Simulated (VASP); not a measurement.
A VASP 6.6.1 single-point calculation on CaS

INCAR

```
IBRION = -1
SIGMA = 0.02
LWAVE = .FALSE.
NSW = 0
LCHARG = .FALSE.
EDIFF = 1E-7
LASPH = .TRUE.
ENCUT = 520
GGA = PE
PREC = Accurate
NBANDS = 15
ISIF = 2
NELM = 53
ISMEAR = -1
LREAL = Auto
```

KPOINTS

```
KPOINTS created by Atomic Simulation Environment
0
Gamma
8 8 8
0 0 0
```

POSCAR

```
Ca S
 1.0000000000000000
     3.6778282359999999    0.0000000000000000    0.0000000000000000
     0.0000000000000000    3.4768654150999998    0.0000000000000000
     0.0000000000000000    0.0000000000000000    3.4768654150999998
 Ca  S
   1   1
Cartesian
  0.0000000000000000  0.0000000000000000  0.0000000000000000
  1.8389141179999999  1.7384327075499999  1.7384327075499999
```

The recommended PBE PAW datasets give the neutral cell 16 valence electrons.

Command

```
mpirun -np 1 vasp_std
```

Problem. Predict the outcome of this run.

Solution. It converged. Results: gap between bands v and c on the k mesh 1.10 eV; least direct gap on the k mesh 1.10 eV; pressure -2.4 GPa. Band v is the last that the valence electrons fill when counted band by band, and c is the next.

OSZICAR

```
N       E                     dE             d eps       ncg     rms          rms(c)
DAV:   1     0.109801740629E+03    0.10980E+03   -0.76795E+03  2250   0.101E+03
DAV:   2    -0.507901058081E+01   -0.11488E+03   -0.10848E+03  2803   0.251E+02
DAV:   3    -0.966287342832E+01   -0.45839E+01   -0.45294E+01  3047   0.483E+01
DAV:   4    -0.984791533711E+01   -0.18504E+00   -0.18494E+00  3183   0.878E+00
DAV:   5    -0.984929969400E+01   -0.13844E-02   -0.13843E-02  3158   0.808E-01    0.543E+00
DAV:   6    -0.956769138907E+01    0.28161E+00   -0.34583E-01  2706   0.356E+00    0.346E+00
DAV:   7    -0.955426463109E+01    0.13427E-01   -0.10260E-01  3010   0.210E+00    0.180E+00
DAV:   8    -0.955730542626E+01   -0.30408E-02   -0.29422E-02  2369   0.120E+00    0.430E-01
DAV:   9    -0.955623916427E+01    0.10663E-02   -0.22398E-03  2908   0.385E-01    0.785E-02
DAV:  10    -0.955647252701E+01   -0.23336E-03   -0.29517E-04  3049   0.113E-01    0.430E-02
DAV:  11    -0.955650600160E+01   -0.33475E-04   -0.48995E-05  2757   0.519E-02    0.147E-02
DAV:  12    -0.955650613923E+01   -0.13763E-06   -0.14373E-06  2841   0.118E-02    0.107E-02
DAV:  13    -0.955650627652E+01   -0.13729E-06   -0.10933E-06  2964   0.643E-03    0.134E-03
DAV:  14    -0.955650608413E+01    0.19239E-06   -0.50096E-08  1650   0.210E-03    0.266E-04
DAV:  15    -0.955650605918E+01    0.24955E-07   -0.53309E-09  1370   0.728E-04
   1 F= -.95565061E+01 E0= -.95565061E+01  d E =-.790398E-11
```

On sound settings PBE gives a gap of 1.10 eV on its mesh and a pressure of -2.4 GPa for the intended cell.

The VASP run behind this (2 atoms in its input) took 71 s of wall time on one MPI rank of Intel Xeon Platinum 8488C. The host was shared with other jobs, which can slow a run.
